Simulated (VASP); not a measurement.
Level of theory: r2SCAN meta-GGA, VASP's PBE PAW potentials (set 64) (plane waves; VASP).

The input files of a VASP run:

File KPOINTS:
```
K-points
0
G
9 9 5
```

INCAR:
```
ALGO  =  Normal
CSHIFT  =  0.1
EDIFF  =  1E-7
ENCUT  =  520
ISMEAR  =  0
LASPH  =  .TRUE.
LCHARG  =  .FALSE.
LMAXMIX  =  4
LMIXTAU  =  .TRUE.
LOPTICS  =  .TRUE.
LPEAD  =  .TRUE.
LREAL  =  .FALSE.
LWAVE  =  .FALSE.
METAGGA  =  R2SCAN
NBANDS  =  72
NEDOS  =  1001
NELM  =  100
PREC  =  Accurate
SIGMA  =  0.01
SYSTEM  =  Y2SO2
```

POSCAR:
```
Y2SO2
1
    3.7919297135     0.0000000000     0.0000000000
   -1.8959648567     3.2839070081     0.0000000000
    0.0000000000     0.0000000000     6.5961998266
Y S O
2 1 2
Direct
  0.6666670000   0.3333330000   0.7173418166
  0.3333330000   0.6666670000   0.2826581834
  0.0000000000   0.0000000000   0.0000000000
  0.3333330000   0.6666670000   0.6296467467
  0.6666670000   0.3333330000   0.3703532533
```

POTCAR, in this order: Y_sv S O (PBE.64 set). Program: vasp_std.

The run wrote:

**OUTCAR**
```
 ion  position               nearest neighbor table
   1  0.667  0.333  0.717-   4 2.26   4 2.26   4 2.26   5 2.29   3 2.88   3 2.88   3 2.88   2 3.61
                             2 3.61   2 3.61   2 4.32   2 4.32   2 4.32
   2  0.333  0.667  0.283-   5 2.26   5 2.26   5 2.26   4 2.29   3 2.88   3 2.88   3 2.88   1 3.61
                             1 3.61   1 3.61   1 4.32   1 4.32   1 4.32
   3  0.000  0.000  0.000-   1 2.88   2 2.88   2 2.88   1 2.88   1 2.88   2 2.88
   4  0.333  0.667  0.630-   1 2.26   1 2.26   1 2.26   2 2.29
   5  0.667  0.333  0.370-   2 2.26   2 2.26   2 2.26   1 2.29
  LATTYP: Found a hexagonal cell.
 ALAT       =     3.7919297135
 C/A-ratio  =     1.7395364168
 Subroutine PRICEL returns:
 Original cell was already a primitive cell.
 Subroutine GETGRP returns: Found 12 space group operations
The static configuration has the point symmetry D_3d.
The dynamic configuration has the point symmetry D_3d.
 Subroutine INISYM returns: Found 12 space group operations
 Subroutine IBZKPT returns following result:
 Found     50 irreducible k-points:

 Following reciprocal coordinates:
            Coordinates               Weight
  0.000000  0.000000  0.000000      1.000000
  0.111111 -0.000000  0.000000      6.000000
  0.222222 -0.000000  0.000000      6.000000
...
```

### OSZICAR
```
       N       E                     dE             d eps       ncg     rms          rms(c)
DAV:   1     0.199599020829E+03    0.19960E+03   -0.16488E+04  7200   0.551E+02
DAV:   2    -0.779018818492E+02   -0.27750E+03   -0.26179E+03  8400   0.190E+02
DAV:   3    -0.959511787951E+02   -0.18049E+02   -0.17185E+02 12040   0.361E+01
DAV:   4    -0.964544637452E+02   -0.50328E+00   -0.50150E+00  8632   0.551E+00
DAV:   5    -0.964562049511E+02   -0.17412E-02   -0.17412E-02  8400   0.344E-01    0.465E+01
DAV:   6    -0.828694130064E+02    0.13587E+02   -0.31280E+00  8288   0.109E+01    0.371E+01
DAV:   7    -0.773579634138E+02    0.55114E+01   -0.17571E+00  8056   0.495E+00    0.169E+01
DAV:   8    -0.817329987976E+02   -0.43750E+01   -0.10234E+00  7832   0.389E+00    0.608E+00
DAV:   9    -0.775745132394E+02    0.41585E+01   -0.55799E-01  7456   0.293E+00    0.240E+00
DAV:  10    -0.782450861151E+02   -0.67057E+00   -0.28027E-01  7528   0.201E+00    0.103E+00
DAV:  11    -0.781255937338E+02    0.11949E+00   -0.79306E-02  7304   0.105E+00    0.596E-01
DAV:  12    -0.782266755692E+02   -0.10108E+00   -0.17901E-02  7264   0.481E-01    0.238E-01
DAV:  13    -0.782344071718E+02   -0.77316E-02   -0.11611E-03  8600   0.150E-01    0.130E-01
DAV:  14    -0.782399656046E+02   -0.55584E-02   -0.14895E-03  7784   0.156E-01    0.534E-02
DAV:  15    -0.782400503832E+02   -0.84779E-04   -0.19685E-04  8480   0.520E-02    0.424E-02
DAV:  16    -0.782388462157E+02    0.12042E-02   -0.53565E-04  7512   0.895E-02    0.105E-01
DAV:  17    -0.782400812022E+02   -0.12350E-02   -0.29116E-04  7496   0.629E-02    0.252E-02
DAV:  18    -0.782401031914E+02   -0.21989E-04   -0.85488E-06  8624   0.116E-02    0.408E-03
DAV:  19    -0.782401051845E+02   -0.19931E-05   -0.53810E-07  8496   0.285E-03    0.485E-03
DAV:  20    -0.782401036268E+02    0.15577E-05   -0.46710E-07  7928   0.297E-03    0.583E-03
DAV:  21    -0.782401056677E+02   -0.20409E-05   -0.31611E-07  7896   0.224E-03    0.361E-03
DAV:  22    -0.782401068712E+02   -0.12035E-05   -0.47292E-07  7752   0.280E-03    0.228E-03
DAV:  23    -0.782401067956E+02    0.75591E-07   -0.17822E-08  7336   0.416E-04
   1 F= -.78240107E+02 E0= -.78240107E+02  d E =-.268210E-33
 imaginary and real dielectric function
```

OUTCAR:
```
------------------------ aborting loop because EDIFF is reached ----------------------------------------
  FORCE on cell =-STRESS in cart. coord.  units (eV):
  Direction    XX          YY          ZZ          XY          YZ          ZX
  --------------------------------------------------------------------------------------
  Total        0.0228149      0.0228149      0.0529487      0.0000000     -0.0000000     -0.0000000
  in kB        0.4450249      0.4450248      1.0328107      0.0000000     -0.0000000     -0.0000000
  external PRESSURE =       0.6409535 kB  Pullay stress =       0.0000000 kB
  volume of cell :       82.14
      direct lattice vectors                 reciprocal lattice vectors
     3.791929714  0.000000000  0.000000000     0.263717968  0.152257661  0.000000000
    -1.895964857  3.283907008  0.000000000     0.000000000  0.304515322  0.000000000
     0.000000000  0.000000000  6.596199827     0.000000000  0.000000000  0.151602442
 POSITION                                       TOTAL-FORCE (eV/Angst)
 -----------------------------------------------------------------------------------
      1.89597      1.09463      4.73173        -0.000000     -0.000000     -0.007614
     -0.00000      2.18927      1.86447         0.000000      0.000000      0.007614
      0.00000      0.00000      0.00000         0.000000      0.000000      0.000000
     -0.00000      2.18927      4.15328        -0.000000      0.000000     -0.019476
      1.89597      1.09463      2.44292         0.000000      0.000000      0.019476
 -----------------------------------------------------------------------------------
    total drift:                                0.000000     -0.000000      0.000000
  FREE ENERGIE OF THE ION-ELECTRON SYSTEM (eV)
  ---------------------------------------------------
  free  energy   TOTEN  =       -78.2401067956 eV

  energy  without entropy=      -78.2401067956  energy(sigma->0) =      -78.24010680

 plasma frequency squared (from intraband transitions) (eV^2)
  --------------------------------------------------------------------------------------
       0.000       0.000       0.000
       0.000       0.000       0.000
       0.000       0.000       0.000

 plasma frequency squared (from interband transitions, int dw w eps(2)(w)) (eV^2)
  --------------------------------------------------------------------------------------
     554.536       0.000       0.000       0.000       0.000      -0.000
       0.000      -0.000     554.535       0.000      -0.000       0.000
       0.000       0.000      -0.000      -0.000     552.830       0.000
```
(Selected blocks of OUTCAR.)

The structure comes from a computed database's Y2SO2 entry (P-3m1); how it stands against other phases isn't given here. It was relaxed first.
